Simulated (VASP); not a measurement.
# NaAg2 (P-3m1) in VASP: a series of runs

Runs on NaAg2. Level: PBE. Tasks: single point.

All numbers are computed with VASP 6.6.1; they aren't measurements. Logs are shortened: lines on timing, memory, paths and dates and some standing lists are left out, and cuts for length are marked.

## Step 1: The cell of the first run

Symmetry: P-3m1, No. 164, trigonal system. The conventional cell has a = 3.112 Å, b = 3.112 Å, c = 15.188 Å, α = 90.00°, β = 90.00°, γ = 120.00°. Within 4.0 Å of Na (site symmetry 3m) lie 3 Ag at 3.07 Å and 9 Na at 3.11 to 3.86 Å. Within 3.8 Å of Ag (site symmetry 3m) lie 12 Ag at 2.89 to 3.11 Å. Ag (site symmetry 3m) has 9 Ag at 2.89 to 3.11 Å and 3 Na at 3.07 Å within 3.8 Å.

The cell was generated, and may not be a known phase.

## Step 2: Single point, PBE

INCAR

```
SYSTEM = NaAg2
  PREC = Accurate
  ENCUT = 500
  EDIFF = 1E-6
  ISMEAR = 0
  SIGMA = 0.1
  LREAL = .FALSE.
  LASPH = .TRUE.
  NELM = 120
  ALGO = Normal
  ISIF = 2
  LWAVE = .FALSE.
  LCHARG = .FALSE.
  GGA = PE
  NBANDS = 38
  GGA_COMPAT = .FALSE.
```

KPOINTS

```
regular mesh
0
G
  6 6 1
  0 0 0
```

POSCAR

```
NaAg2
1.0
    3.1116011424      0.0000000028      0.0000000000
   -1.5558005736      2.6947256343      0.0000000000
    0.0000000000      0.0000000000     15.1877968756
Na Ag
2 4
Direct
    0.6666666667      0.3333333333      0.3874542847
    0.3333333333      0.6666666667      0.6125457153
    0.3333333333      0.6666666667      0.9250661423
    0.6666666667      0.3333333333      0.0749338577
    0.3333333333      0.6666666667      0.2236338324
    0.6666666667      0.3333333333      0.7763661676
```

Potentials or basis: VASP PAW PBE potentials, release 64 (Na_pv, Ag).

The run is started by

```bash
cat potpaw_PBE.64/Na_pv/POTCAR potpaw_PBE.64/Ag/POTCAR > POTCAR
mpirun -np 1 vasp_std > vasp.out
```

OUTCAR:

```text
SYSTEM = NaAg2
   PREC = Accurate
   ENCUT = 500
   EDIFF = 1E-6
   ISMEAR = 0
   LREAL = .FALSE.
   LASPH = .TRUE.
   NELM = 120
   ISIF = 2
   GGA = PE

 ion  position               nearest neighbor table
   1  0.667  0.333  0.387-   5 3.07   5 3.07   5 3.07
   2  0.333  0.667  0.613-   6 3.07   6 3.07   6 3.07
   3  0.333  0.667  0.925-   6 2.89   6 2.89   6 2.89   4 2.90   4 2.90   4 2.90
   4  0.667  0.333  0.075-   5 2.89   5 2.89   5 2.89   3 2.90   3 2.90   3 2.90
   5  0.333  0.667  0.224-   4 2.89   4 2.89   4 2.89   1 3.07   1 3.07   1 3.07
   6  0.667  0.333  0.776-   3 2.89   3 2.89   3 2.89   2 3.07   2 3.07   2 3.07

  LATTYP: Found a hexagonal cell.
 ALAT       =     3.1116011424
 C/A-ratio  =     4.8810230427

  Lattice vectors:

 A1 = (   3.1116011424,   0.0000000028,   0.0000000000)
 A2 = (  -1.5558005736,   2.6947256343,   0.0000000000)
 A3 = (   0.0000000000,   0.0000000000,  15.1877968756)

Analysis of symmetry for initial positions (statically):
=====================================================================
 Subroutine PRICEL returns:
 Original cell was already a primitive cell.

 Routine SETGRP: Setting up the symmetry group for a
 hexagonal supercell.

 Subroutine GETGRP returns: Found 12 space group operations
 (whereof 12 operations were pure point group operations)
 out of a pool of 24 trial point group operations.

The static configuration has the point symmetry D_3d.

Analysis of symmetry for dynamics (positions and initial velocities):
=====================================================================
 Subroutine PRICEL returns:
 Original cell was already a primitive cell.

 Routine SETGRP: Setting up the symmetry group for a
 hexagonal supercell.

 Subroutine GETGRP returns: Found 12 space group operations
 (whereof 12 operations were pure point group operations)
 out of a pool of 24 trial point group operations.

The dynamic configuration has the point symmetry D_3d.

 Subroutine INISYM returns: Found 12 space group operations
 (whereof 12 operations are pure point group operations),
 and found     1 'primitive' translations

----------------------------------------------------------------------------------------

                                     Primitive cell

[... 79 lines left out ...]
   NELM   =    120;   NELMIN=  2; NELMDL= -5     # of ELM steps
   EDIFF  = 0.1E-05   stopping-criterion for ELM
   LREAL  =      F    real-space projection
   EDIFFG = 0.1E-04   stopping-criterion for IOM
   NSW    =      0    number of steps for IOM
   IBRION =     -1    ionic relax: 0-MD 1-quasi-New 2-CG
   NFREE  =      0    steps in history (QN), initial steepest desc. (CG)
   ISIF   =      2    stress and relaxation
   ISYM   =      2    0-nonsym 1-usesym 2-fastsym
   POTIM  = 0.5000    time-step for ionic-motion
   TEBEG  =    0.0;   TEEND  =   0.0 temperature during run
   PSTRESS=    0.0 pullay stress
   NELECT =      58.0000    total number of electrons
   NUPDOWN=      -1.0000    fix difference up-down
   EMIN   =  10.00;   EMAX   =-10.00  energy-range for DOS
   EFERMI =   0.00;   METHOD = LEGACY
   ISMEAR =     0;   SIGMA  =   0.10  broadening in eV -4-tet -1-fermi 0-gaus
   EFERMI_NEDOS =   21; number of points for ismear=-14 and -15
   IALGO  =     38    algorithm
   IMIX   =      4    mixing-type and parameters
     AMIX     =   0.40;   BMIX     =  1.00
     AMIX_MAG =   1.60;   BMIX_MAG =  1.00
  volume/ion in A,a.u.               =      21.22       143.23
  Fermi-wavevector in a.u.,A,eV,Ry     =   1.259563  2.380228 21.585614  1.586498
  Thomas-Fermi vector in A             =   2.393116
   LORBIT       =      0    0 simple, 1 ext, 2 COOP (PROOUT), +10 PAW based schemes
   GGA     = PE    functional components
   LHFCALC =     F    Hartree Fock is set to
   AEXX    =    0.0000 exact exchange contribution
   IVDW    =     0    specifies the selected vdW correction
   LEPSILON=     F    determine dielectric tensor
   LRPA    =     F    only Hartree local field effects (RPA)
 non-spin polarized calculation
 Gauss-broadening in eV      SIGMA  =   0.10
  energy-cutoff  :      500.00
  volume of cell :      127.35
 maximum number of plane-waves:      3244
 NGX is ok and might be reduce to    24
   NGX = 11   NGY = 11   NGZ = 55

 number of electron      58.0000002 magnetization

 Free energy of the ion-electron system (eV)
  ---------------------------------------------------
  ext. energy  EPLUGINS =         0.00000000
  ---------------------------------------------------
  free energy    TOTEN  =       -12.85927535 eV

  energy without entropy =      -12.83712313  energy(sigma->0) =      -12.84819924

 E-fermi :   4.7861     XC(G=0):  -9.9347

 val. band max:        4.7726097877   @ k =   0.1667   0.1667   0.0000
 cond. band min:       4.8284551987   @ k =   0.3333   0.0000   0.0000
 fundamental gap:      0.0558454110
 Fermi energy:         4.7861363065

 k-point     1 :       0.0000    0.0000    0.0000
  band No.  band energies     occupation
      1     -20.0637      2.00000
      2     -20.0493      2.00000
      3     -20.0493      2.00000
      4     -20.0486      2.00000
      5     -20.0486      2.00000
      6     -20.0470      2.00000
[... 276 lines left out ...]
     37       9.6051      0.00000
     38      10.0995      0.00000

------------------------ aborting loop because EDIFF is reached ----------------------------------------

  FORCE on cell =-STRESS in cart. coord.  units (eV):
  Direction    XX          YY          ZZ          XY          YZ          ZX
  --------------------------------------------------------------------------------------
  -------------------------------------------------------------------------------------
  Total        0.1036776      0.1036776      0.0641584      0.0000000      0.0000000     -0.0000000
  in kB        1.3043749      1.3043749      0.8071810      0.0000000      0.0000000     -0.0000000
  external PRESSURE =       1.1386436 kB  Pullay stress =       0.0000000 kB

 VOLUME and BASIS-vectors are now :
 -----------------------------------------------------------------------------
  energy-cutoff  :      500.00
  volume of cell :      127.35
      direct lattice vectors                 reciprocal lattice vectors
     3.111601142  0.000000003  0.000000000     0.321377951  0.185547647  0.000000000
    -1.555800574  2.694725634  0.000000000    -0.000000000  0.371095293  0.000000000
     0.000000000  0.000000000 15.187796876     0.000000000  0.000000000  0.065842334

 POSITION                                       TOTAL-FORCE (eV/Angst)
 -----------------------------------------------------------------------------------
      1.55580      0.89824      5.88458         0.000000     -0.000000      0.009606
     -0.00000      1.79648      9.30322        -0.000000      0.000000     -0.009606
     -0.00000      1.79648     14.04972         0.000000     -0.000000      0.001195
      1.55580      0.89824      1.13808        -0.000000      0.000000     -0.001195
     -0.00000      1.79648      3.39651         0.000000     -0.000000     -0.029061
      1.55580      0.89824     11.79129         0.000000     -0.000000      0.029061
 -----------------------------------------------------------------------------------
    total drift:                                0.000000     -0.000000      0.000000

  FREE ENERGIE OF THE ION-ELECTRON SYSTEM (eV)
  ---------------------------------------------------
  free  energy   TOTEN  =       -12.8592753509 eV

  energy  without entropy=      -12.8371231281  energy(sigma->0) =      -12.84819924
```

stdout:

```text
POSCAR found type information on POSCAR NaAg
 POSCAR found :  2 types and       6 ions
 scaLAPACK will be used
 LDA part: xc-table for (Slater+PW92), standard interpolation
 POSCAR, INCAR and KPOINTS ok, starting setup
 FFT: planning ... GRIDC
 FFT: planning ... GRID_SOFT
 FFT: planning ... GRID
 WAVECAR not read
 entering main loop
```

Wall time 38 s (1 thread of Intel Xeon 8481C, shared host); peak memory 0.24 GiB.

What came out:

```yaml
Free_energy: -12.8593 eV
Pressure: 0.1 GPa
Largest_force: 0.029 eV/Å
Band_gap_on_the_k_mesh: zero (bands 29 and 30 overlap by 4.73 eV)
```

Forces on the atoms (eV/Å):
```
Na   0.000  0.000  0.010
Na   0.000  0.000 -0.010
Ag   0.000  0.000  0.001
Ag   0.000  0.000 -0.001
Ag   0.000  0.000 -0.029
Ag   0.000  0.000  0.029
```

Caveat: the k points lie up to 0.41 Å⁻¹ apart, too coarse for converged energies and pressures of a metal.

## Step 3: Single point, PBE

This run uses another cell than the first one, of 24.20 Å³/atom.

INCAR

```
PREC = Accurate
ENCUT = 500
EDIFF = 1E-6
ISMEAR = 0
SIGMA = 0.1
LREAL = F
LASPH = T
NELM = 120
ALGO = Normal
ISIF = 2
LWAVE = F
LCHARG = F
GGA = PE
NBANDS = 38
GGA_COMPAT = F
```

KPOINTS

```
regular mesh
0
Gamma
  6 6 1
```

POSCAR

```
NaAg2
1.0
    3.1820929500      0.0000000000      0.0000000000
   -1.5910464800      2.7557733300      0.0000000000
    0.0000000000      0.0000000000     16.5548657200
Na Ag
2 4
Direct
    0.6666666700      0.3333333300      0.4072829100
    0.3333333300      0.6666666700      0.5927170900
    0.3333333300      0.6666666700      0.9214016600
    0.6666666700      0.3333333300      0.0785983400
    0.3333333300      0.6666666700      0.2357950100
    0.6666666700      0.3333333300      0.7642049900
```

Potentials or basis: VASP PAW PBE potentials, release 64 (Na_pv, Ag).

The run is started by

```bash
cat potpaw_PBE.64/Na_pv/POTCAR potpaw_PBE.64/Ag/POTCAR > POTCAR
mpirun -np 1 vasp_std > vasp.out
```

Wall time 50 s (1 thread of Intel Xeon 8481C, shared host); peak memory 0.25 GiB.

It converged, with:

| Quantity | Value |
| --- | --- |
| Free energy | -12.2852 eV |
| Pressure | -5.0 GPa |
| Largest force | 0.402 eV/Å |
| Band gap on the k mesh | zero (bands 29 and 30 overlap by 4.83 eV) |

Forces on the atoms (eV/Å):
```
Na   0.000  0.000 -0.402
Na   0.000  0.000  0.402
Ag   0.000  0.000  0.038
Ag   0.000  0.000 -0.038
Ag   0.000  0.000 -0.281
Ag   0.000  0.000  0.281
```

Stress tensor (GPa, compression positive):
```
-4.38  0.00  0.00
 0.00 -4.38  0.00
 0.00  0.00 -6.15
```

Levels at points of the mesh, in eV from the Fermi level:
```tsv
k point	band 28	band 29	band 30	band 31	band 32	band 33
(0.00, 0.00, 0.00)	-3.01	-3.01	-2.49	-2.25	0.11	1.17
(0.50, 0.00, 0.00)	0.73	0.94	0.97	1.25	1.28	2.58
```

Caveat: the k points lie up to 0.38 Å⁻¹ apart, too coarse for converged energies and pressures of a metal.

The gap in the log of VASP goes by the Fermi energy; the results here count the filled bands.